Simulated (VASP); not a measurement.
All values below come from PBE GGA, VASP's PBE PAW potentials (set 64) (plane waves; VASP 6.6.1).

VASP ran on this input.

**POSCAR**
```
Zn26Se27
1.0
  0.0000000000   8.6099050455   8.6099050455
  8.6099050455   0.0000000000   8.6099050455
  8.6099050455   8.6099050455   0.0000000000
Zn Se
26 27
direct
  0.0000000000   0.0000000000   0.0000000000
  0.0000000000   0.0000000000   0.3333330000
  1.0000000000   1.0000000000   0.6666670000
  0.0000000000   0.3333330000   0.0000000000
  0.0000000000   0.3333330000   0.3333330000
  1.0000000000   0.3333330000   0.6666670000
  0.0000000000   0.6666670000   0.0000000000
  0.0000000000   0.6666670000   0.3333330000
  1.0000000000   0.6666670000   0.6666670000
  0.3333330000   0.0000000000   0.0000000000
  0.3333330000   0.0000000000   0.3333330000
  0.3333330000   1.0000000000   0.6666670000
  0.3333330000   0.3333330000   0.0000000000
  0.3333330000   0.3333330000   0.3333330000
  0.3333330000   0.6666670000   0.0000000000
  0.3333330000   0.6666670000   0.3333330000
  0.3333330000   0.6666670000   0.6666670000
  0.6666670000   0.0000000000   0.0000000000
  0.6666670000   0.0000000000   0.3333330000
  0.6666670000   1.0000000000   0.6666670000
  0.6666670000   0.3333330000   0.0000000000
  0.6666670000   0.3333330000   0.3333330000
  0.6666670000   0.3333330000   0.6666670000
  0.6666670000   0.6666670000   0.0000000000
  0.6666670000   0.6666670000   0.3333330000
  0.6666670000   0.6666670000   0.6666670000
  0.2500000000   0.2500000000   0.2500000000
  0.2473330000   0.2498430000   0.5816990000
  0.2500480000   0.2460370000   0.9212970000
  0.2500000000   0.5833330000   0.2500000000
  0.2486110000   0.5815330000   0.5893950000
  0.2500000000   0.5833330000   0.9166670000
  0.2500000000   0.9166670000   0.2500000000
  0.2500000000   0.9166670000   0.5833330000
  0.2500000000   0.9166670000   0.9166670000
  0.5833330000   0.2500000000   0.2500000000
  0.5820030000   0.2459500000   0.5830240000
  0.5833330000   0.2500000000   0.9166670000
  0.5833330000   0.5833330000   0.2500000000
  0.5833330000   0.5833330000   0.5833330000
  0.5833330000   0.5833330000   0.9166670000
  0.5833330000   0.9166670000   0.2500000000
  0.5833330000   0.9166670000   0.5833330000
  0.5833330000   0.9166670000   0.9166670000
  0.9166670000   0.2500000000   0.2500000000
  0.9166670000   0.2500000000   0.5833330000
  0.9166670000   0.2500000000   0.9166670000
  0.9166670000   0.5833330000   0.2500000000
  0.9166670000   0.5833330000   0.5833330000
  0.9166670000   0.5833330000   0.9166670000
  0.9166670000   0.9166670000   0.2500000000
  0.9166670000   0.9166670000   0.5833330000
  0.9166670000   0.9166670000   0.9166670000
```

**INCAR**
```
# general
SYSTEM =Zn26Se27
PREC   =Normal
ENCUT  =400   # plane-wave cut-off (eV)
LREAL  =Auto
LASPH  =.True.   # aspherical one-centre terms
ISYM   =0
NELECT =473.0

# electronic loop
EDIFF  =1E-5   # SCF stop (eV)
NELM   =100   # most electronic steps
NELMIN =4
ALGO   =Fast
LMAXMIX=4

# smearing
ISMEAR =0
SIGMA  =0.05   # width (eV)

# functional
GGA    =PE

# spin
ISPIN  =2
NUPDOWN=1

# ions
IBRION =2   # conjugate gradients
NSW    =60
ISIF   =2   # forces and stress, cell fixed
EDIFFG =-0.03   # ionic stop

# output
LWAVE  =.False.
LCHARG =.False.
LORBIT =10
```

**KPOINTS**
```
Automatic mesh
0
Gamma
1 1 1
0 0 0
```

POTCAR, in this order: Zn Se (PBE.64 set). Program: vasp_gam. The INCAR's line for the spin-polarised start is left out here.

The resulting files:

OSZICAR:
```
...
RMM:  20    -0.153259724016E+03    0.28332E-05   -0.83398E-05   875   0.104E-02
   4 F= -.15325972E+03 E0= -.15322621E+03  d E =-.652927E-01  mag=     1.0000
       N       E                     dE             d eps       ncg     rms          rms(c)
DAV:   1    -0.153266159412E+03   -0.64326E-02   -0.21387E+01  1184   0.863E+00    0.824E-01
RMM:   2    -0.153284407275E+03   -0.18248E-01   -0.19354E-01  1136   0.900E-01    0.337E-01
RMM:   3    -0.153286331755E+03   -0.19245E-02   -0.25368E-02  1137   0.329E-01    0.202E-01
RMM:   4    -0.153286575959E+03   -0.24420E-03   -0.45640E-03  1154   0.156E-01    0.171E-01
RMM:   5    -0.153286558541E+03    0.17417E-04   -0.11136E-03  1136   0.656E-02    0.859E-02
RMM:   6    -0.153286585280E+03   -0.26739E-04   -0.39544E-04  1120   0.331E-02    0.377E-02
RMM:   7    -0.153286607333E+03   -0.22053E-04   -0.10396E-04   894   0.167E-02    0.249E-02
RMM:   8    -0.153286622932E+03   -0.15599E-04   -0.57939E-05   846   0.117E-02    0.168E-02
RMM:   9    -0.153286643930E+03   -0.20998E-04   -0.64550E-05   856   0.106E-02    0.127E-02
RMM:  10    -0.153286651074E+03   -0.71436E-05   -0.10796E-05   675   0.558E-03
   5 F= -.15328665E+03 E0= -.15325759E+03  d E =-.922197E-01  mag=     1.0000
       N       E                     dE             d eps       ncg     rms          rms(c)
DAV:   1    -0.153291737551E+03   -0.50936E-02   -0.16526E+00  1184   0.244E+00    0.284E-01
RMM:   2    -0.153293945561E+03   -0.22080E-02   -0.24325E-02  1136   0.295E-01    0.976E-02
RMM:   3    -0.153294203460E+03   -0.25790E-03   -0.30222E-03  1136   0.113E-01    0.768E-02
RMM:   4    -0.153294230830E+03   -0.27370E-04   -0.49262E-04  1152   0.508E-02    0.624E-02
RMM:   5    -0.153294248283E+03   -0.17453E-04   -0.17990E-04  1113   0.268E-02    0.261E-02
RMM:   6    -0.153294273692E+03   -0.25409E-04   -0.60233E-05   847   0.123E-02    0.231E-02
RMM:   7    -0.153294276736E+03   -0.30441E-05   -0.93194E-06   684   0.512E-03
   6 F= -.15329428E+03 E0= -.15326493E+03  d E =-.762566E-02  mag=     1.0000
       N       E                     dE             d eps       ncg     rms          rms(c)
DAV:   1    -0.153295440849E+03   -0.11672E-02   -0.16375E+00  1184   0.243E+00    0.282E-01
RMM:   2    -0.153297612157E+03   -0.21713E-02   -0.23918E-02  1136   0.286E-01    0.103E-01
RMM:   3    -0.153297896991E+03   -0.28483E-03   -0.29988E-03  1136   0.110E-01    0.795E-02
RMM:   4    -0.153297943102E+03   -0.46111E-04   -0.48952E-04  1147   0.494E-02    0.648E-02
RMM:   5    -0.153297990071E+03   -0.46969E-04   -0.21746E-04  1109   0.275E-02    0.315E-02
RMM:   6    -0.153298038650E+03   -0.48579E-04   -0.10024E-04   887   0.143E-02    0.292E-02
RMM:   7    -0.153298034158E+03    0.44918E-05   -0.91944E-06   683   0.568E-03
   7 F= -.15329803E+03 E0= -.15326831E+03  d E =-.113831E-01  mag=     1.0000
       N       E                     dE             d eps       ncg     rms          rms(c)
DAV:   1    -0.153297964840E+03    0.73810E-04   -0.29404E-01  1216   0.103E+00    0.122E-01
RMM:   2    -0.153298394115E+03   -0.42928E-03   -0.43764E-03  1136   0.120E-01    0.521E-02
RMM:   3    -0.153298489868E+03   -0.95754E-04   -0.59802E-04  1134   0.473E-02    0.438E-02
RMM:   4    -0.153298541627E+03   -0.51759E-04   -0.14295E-04   987   0.223E-02    0.399E-02
RMM:   5    -0.153298640612E+03   -0.98985E-04   -0.21477E-04   939   0.199E-02    0.324E-02
RMM:   6    -0.153298671104E+03   -0.30492E-04   -0.38521E-05   822   0.904E-03    0.325E-02
RMM:   7    -0.153298632195E+03    0.38908E-04   -0.19566E-05   700   0.599E-03    0.335E-02
RMM:   8    -0.153298595361E+03    0.36834E-04   -0.24378E-05   707   0.596E-03    0.337E-02
RMM:   9    -0.153298533498E+03    0.61863E-04   -0.67293E-05   857   0.905E-03    0.331E-02
RMM:  10    -0.153298293672E+03    0.23983E-03   -0.12950E-03  1355   0.391E-02    0.276E-02
RMM:  11    -0.153298198335E+03    0.95337E-04   -0.33616E-03  1528   0.619E-02    0.308E-02
RMM:  12    -0.153298205784E+03   -0.74489E-05   -0.51871E-05   757   0.754E-03
   8 F= -.15329821E+03 E0= -.15326809E+03  d E =-.115547E-01  mag=     1.0000
       N       E                     dE             d eps       ncg     rms          rms(c)
DAV:   1    -0.153300108530E+03   -0.19102E-02   -0.11643E+00  1184   0.203E+00    0.183E-01
RMM:   2    -0.153301490793E+03   -0.13823E-02   -0.14701E-02  1136   0.203E-01    0.782E-02
RMM:   3    -0.153301671239E+03   -0.18045E-03   -0.18050E-03  1136   0.765E-02    0.624E-02
RMM:   4    -0.153301695627E+03   -0.24388E-04   -0.28755E-04  1151   0.320E-02    0.560E-02
RMM:   5    -0.153301703006E+03   -0.73789E-05   -0.12544E-04   928   0.188E-02    0.253E-02
RMM:   6    -0.153301722765E+03   -0.19759E-04   -0.85275E-05   875   0.118E-02    0.154E-02
RMM:   7    -0.153301725358E+03   -0.25931E-05   -0.99600E-06   683   0.547E-03
   9 F= -.15330173E+03 E0= -.15326990E+03  d E =-.351957E-02  mag=     1.0000
       N       E                     dE             d eps       ncg     rms          rms(c)
DAV:   1    -0.153301870523E+03   -0.14776E-03   -0.17277E+00  1176   0.247E+00    0.220E-01
RMM:   2    -0.153303921861E+03   -0.20513E-02   -0.21752E-02  1136   0.248E-01    0.865E-02
RMM:   3    -0.153304195681E+03   -0.27382E-03   -0.26701E-03  1136   0.930E-02    0.739E-02
RMM:   4    -0.153304224527E+03   -0.28846E-04   -0.40592E-04  1151   0.402E-02    0.634E-02
RMM:   5    -0.153304237902E+03   -0.13375E-04   -0.19978E-04  1050   0.231E-02    0.235E-02
RMM:   6    -0.153304257569E+03   -0.19667E-04   -0.64459E-05   848   0.116E-02    0.172E-02
RMM:   7    -0.153304264722E+03   -0.71524E-05   -0.17419E-05   710   0.674E-03
  10 F= -.15330426E+03 E0= -.15327112E+03  d E =-.605894E-02  mag=     1.0000
       N       E                     dE             d eps       ncg     rms          rms(c)
DAV:   1    -0.153293786858E+03    0.10471E-01   -0.69074E+00  1164   0.494E+00    0.435E-01
RMM:   2    -0.153301927689E+03   -0.81408E-02   -0.86969E-02  1136   0.500E-01    0.170E-01
RMM:   3    -0.153302981614E+03   -0.10539E-02   -0.10594E-02  1136   0.187E-01    0.144E-01
RMM:   4    -0.153303070918E+03   -0.89304E-04   -0.15984E-03  1152   0.816E-02    0.125E-01
RMM:   5    -0.153303064585E+03    0.63326E-05   -0.70691E-04  1141   0.450E-02    0.382E-02
RMM:   6    -0.153303099680E+03   -0.35095E-04   -0.16552E-04   967   0.205E-02    0.250E-02
RMM:   7    -0.153303099944E+03   -0.26445E-06   -0.38410E-05   771   0.107E-02
  11 F= -.15330310E+03 E0= -.15326792E+03  d E =-.489416E-02  mag=     1.0000
       N       E                     dE             d eps       ncg     rms          rms(c)
DAV:   1    -0.153300822907E+03    0.22768E-02   -0.31434E+00  1164   0.333E+00    0.301E-01
RMM:   2    -0.153304372500E+03   -0.35496E-02   -0.38257E-02  1136   0.331E-01    0.109E-01
RMM:   3    -0.153304843304E+03   -0.47080E-03   -0.46519E-03  1136   0.123E-01    0.983E-02
RMM:   4    -0.153304883658E+03   -0.40354E-04   -0.69610E-04  1155   0.513E-02    0.844E-02
RMM:   5    -0.153304884469E+03   -0.81026E-06   -0.28701E-04  1119   0.286E-02    0.281E-02
RMM:   6    -0.153304907336E+03   -0.22868E-04   -0.83694E-05   852   0.138E-02    0.190E-02
RMM:   7    -0.153304910839E+03   -0.35028E-05   -0.17113E-05   717   0.734E-03
  12 F= -.15330491E+03 E0= -.15327076E+03  d E =-.670505E-02  mag=     1.0000
       N       E                     dE             d eps       ncg     rms          rms(c)
DAV:   1    -0.153304262460E+03    0.64488E-03   -0.11099E+00  1192   0.189E+00    0.267E-01
RMM:   2    -0.153306778767E+03   -0.25163E-02   -0.27591E-02  1136   0.265E-01    0.868E-02
RMM:   3    -0.153307055073E+03   -0.27631E-03   -0.31985E-03  1136   0.101E-01    0.734E-02
RMM:   4    -0.153307076494E+03   -0.21421E-04   -0.52239E-04  1157   0.447E-02    0.634E-02
RMM:   5    -0.153307062225E+03    0.14269E-04   -0.16683E-04  1053   0.239E-02    0.196E-02
RMM:   6    -0.153307069742E+03   -0.75170E-05   -0.44863E-05   781   0.102E-02
  13 F= -.15330707E+03 E0= -.15327303E+03  d E =-.215890E-02  mag=     1.0000
```

File OUTCAR:
```
------------------------ aborting loop because EDIFF is reached ----------------------------------------
  FORCE on cell =-STRESS in cart. coord.  units (eV):
  Direction    XX          YY          ZZ          XY          YZ          ZX
  --------------------------------------------------------------------------------------
  Total       -3.2932200     -3.2889454     -3.2954984      0.0180148      0.0437329     -0.0284263
  in kB       -4.1333886     -4.1280235     -4.1362484      0.0226108      0.0548901     -0.0356784
  external PRESSURE =      -4.1325535 kB  Pullay stress =       0.0000000 kB
  volume of cell :     1276.51
      direct lattice vectors                 reciprocal lattice vectors
     0.000000000  8.609905045  8.609905045    -0.058072650  0.058072650  0.058072650
     8.609905045  0.000000000  8.609905045     0.058072650 -0.058072650  0.058072650
     8.609905045  8.609905045  0.000000000     0.058072650  0.058072650 -0.058072650
  FREE ENERGIE OF THE ION-ELECTRON SYSTEM (eV)
  ---------------------------------------------------
  free  energy   TOTEN  =      -153.3070697416 eV

  energy  without entropy=     -153.2389819999  energy(sigma->0) =     -153.27302587

 total charge

# of ion       s       p       d       tot
------------------------------------------
    1        0.504   0.420   9.783  10.706
    2        0.505   0.424   9.781  10.710
    3        0.505   0.424   9.781  10.710
    4        0.510   0.423   9.778  10.711
    5        0.505   0.424   9.781  10.711
    6        0.510   0.424   9.778  10.712
    7        0.504   0.420   9.783  10.706
    8        0.504   0.420   9.783  10.707
    9        0.510   0.423   9.778  10.711
   10        0.510   0.424   9.778  10.712
   11        0.505   0.424   9.781  10.710
   12        0.510   0.423   9.778  10.711
   13        0.510   0.423   9.778  10.711
   14        0.510   0.424   9.778  10.712
   15        0.504   0.419   9.782  10.705
   16        0.510   0.424   9.778  10.712
   17        0.510   0.423   9.778  10.712
   18        0.504   0.420   9.783  10.707
   19        0.504   0.420   9.783  10.706
   20        0.510   0.423   9.778  10.711
   21        0.504   0.419   9.782  10.706
   22        0.510   0.424   9.778  10.712
   23        0.510   0.423   9.778  10.712
   24        0.504   0.418   9.782  10.704
   25        0.504   0.421   9.783  10.707
   26        0.504   0.418   9.782  10.704
   27        1.431   2.414   0.025   3.869
   28        1.445   2.367   0.023   3.835
   29        1.445   2.367   0.022   3.835
   30        1.425   2.431   0.024   3.879
   31        1.445   2.371   0.023   3.839
   32        1.425   2.430   0.024   3.879
   33        1.430   2.417   0.025   3.872
   34        1.430   2.416   0.025   3.871
   35        1.425   2.430   0.024   3.879
   36        1.425   2.431   0.024   3.879
   37        1.445   2.369   0.023   3.837
   38        1.425   2.431   0.024   3.879
   39        1.425   2.431   0.024   3.879
   40        1.425   2.431   0.024   3.879
   41        1.424   2.435   0.024   3.883
   42        1.424   2.435   0.024   3.883
   43        1.425   2.430   0.024   3.879
   44        1.425   2.430   0.024   3.879
   45        1.430   2.416   0.025   3.871
   46        1.430   2.416   0.025   3.872
   47        1.425   2.431   0.024   3.879
   48        1.424   2.435   0.024   3.883
   49        1.425   2.431   0.024   3.879
   50        1.425   2.431   0.024   3.879
   51        1.424   2.435   0.024   3.883
   52        1.430   2.417   0.025   3.872
   53        1.424   2.435   0.024   3.883
--------------------------------------------------
tot         51.758  76.284 254.933 382.975

 magnetization (x)

# of ion       s       p       d       tot
------------------------------------------
    1       -0.000  -0.000   0.001   0.001
    2       -0.001  -0.001   0.002   0.001
    3       -0.001  -0.001   0.002   0.001
    4       -0.002   0.001   0.006   0.005
    5       -0.001  -0.001   0.003   0.002
    6       -0.002   0.001   0.006   0.005
    7       -0.000  -0.000   0.001   0.001
    8       -0.000  -0.000   0.001   0.001
    9       -0.000   0.000   0.002   0.002
   10       -0.001  -0.001   0.005   0.003
   11       -0.001  -0.001   0.003   0.001
   12       -0.001  -0.001   0.005   0.003
   13       -0.002   0.002   0.006   0.006
   14       -0.002   0.002   0.006   0.006
   15       -0.000   0.001   0.002   0.002
   16       -0.001   0.001   0.002   0.003
   17       -0.001   0.001   0.002   0.003
   18       -0.000  -0.000   0.001   0.001
   19       -0.000  -0.000   0.001   0.001
   20       -0.001  -0.001   0.003   0.002
   21       -0.000   0.001   0.002   0.002
   22       -0.001   0.002   0.005   0.006
   23       -0.001   0.002   0.005   0.006
   24       -0.000   0.000   0.001   0.001
   25       -0.000  -0.000   0.001   0.001
   26       -0.000   0.000   0.001   0.001
   27        0.001   0.042  -0.000   0.043
   28        0.004   0.107  -0.000   0.110
...
```
(Selected blocks of OUTCAR.)

### CONTCAR
```
Zn26Se27
   1.00000000000000
     0.0000000000000000    8.6099050454999997    8.6099050454999997
     8.6099050454999997    0.0000000000000000    8.6099050454999997
     8.6099050454999997    8.6099050454999997    0.0000000000000000
  Zn              Se
    26    27
Direct
     0.0006924073199947    0.0006546857935601    0.9993481670976555
     0.9999503366756785    0.9997337165791615    0.3335197446693397
     0.9998323156477313    0.9998461221948969    0.6668355743143365
     0.0046209189708238    0.3313021896805135    0.9993847077837030
     0.9996037346986379    0.3334560978163270    0.3334973384033756
     0.0042704121776711    0.3314644964463043    0.6646902808284088
     0.0007336055646340    0.6657760255334787    0.9993571943469015
     0.0007359558940022    0.6658108524430089    0.3341939690266595
     0.0055485159273423    0.6655775977248924    0.6646452052189007
     0.3315139955376023    0.0041440567688004    0.9996990907587697
     0.3334922501491138    0.9995516491256292    0.3334754912725029
     0.3314025804688336    0.0045693476682634    0.6646954062648894
     0.3315879322173979    0.3313785537303607    0.9990203065210623
     0.3314818853264107    0.3315948896027718    0.3378902390000122
     0.3328828605462179    0.6665690377200244    0.0004850718449718
     0.3309826963271391    0.6654028547375951    0.3396088973130025
     0.3311251189899211    0.6654486363478715    0.6644314072224121
     0.6658742414896671    0.0006207518303694    0.9993427702858048
     0.6658608429618436    0.0006623680961921    0.3341409159588555
     0.6657354127341606    0.0052630289894696    0.6644460883786325
     0.6666705163625628    0.3328187144526669    0.0001028165542458
     0.6655246693089418    0.3309977418674265    0.3389965412413878
     0.6655448495245572    0.3308486190810437    0.6642612184835578
     0.6666816221104206    0.6664328850942330    0.0006135030191790
     0.6658083404822706    0.6657070092560842    0.3342431016118528
     0.6667470009890891    0.6664276939241482    0.6662860769631511
     0.2497289565488913    0.2497558424277847    0.2502561963787991
     0.2498892535875651    0.2501400998887051    0.5835379566871396
     0.2502020438819787    0.2497785694032892    0.9163602930805450
     0.2506102177783677    0.5829083727757329    0.2507583566496172
     0.2507749724219643    0.5800827265903492    0.5848737963447075
     0.2506188034717206    0.5828886266693590    0.9161873104570259
     0.2498346258355164    0.9163628145259258    0.2505625726499326
     0.2498086182149966    0.9165288423651320    0.5832531480227260
     0.2506300719413548    0.9168804117405928    0.9163032631115595
     0.5828901977409542    0.2506357721106963    0.2503102559463043
     0.5802811180275739    0.2506425198233161    0.5843235744246840
     0.5829635515428829    0.2505402085682176    0.9158866395925767
     0.5825334776138136    0.5824817658872669    0.2509593024683393
     0.5826714012797797    0.5824209467855820    0.5840115311583308
     0.5832685154706586    0.5832374766921065    0.9167646973617318
     0.5833318030115403    0.9165348434380913    0.2500320968046718
     0.5829319673839218    0.9168017706258700    0.5840143835599007
     0.5829792922845330    0.9168278842175951    0.9161937424049515
     0.9165533384668345    0.2497745798138688    0.2504554585587372
     0.9164843176506601    0.2497967263545730    0.5832172965529068
     0.9169158060178536    0.2506379471484043    0.9161633823324066
     0.9165604931944762    0.5833324911545694    0.2501083815463596
     0.9170213797928007    0.5828938527958756    0.5839992757410591
     0.9169046355159420    0.5827816654996388    0.9163133354129533
     0.9166471878134878    0.9166227767661044    0.2500189194404155
     0.9167750143591586    0.9167041550632846    0.5832706819166731
     0.9166129207480946    0.9166436883629687    0.9167350270113795
```

The cell is charged, with a uniform compensating background. The supercell is sampled at Γ alone, which is coarse: total energies, pressure and levels can be off, energies of defects by several tenths of an eV. The run has a spin-polarised start, and NUPDOWN holds the total moment at 1 μB. The vacancy has three holes in this charge state, so a state with all three spins parallel is possible too and could be lower; it isn't tested here. The smearing leaves levels near the band edge partly filled.

The cell is a supercell of zincblende ZnSe with one Zn vacancy, charge +1.
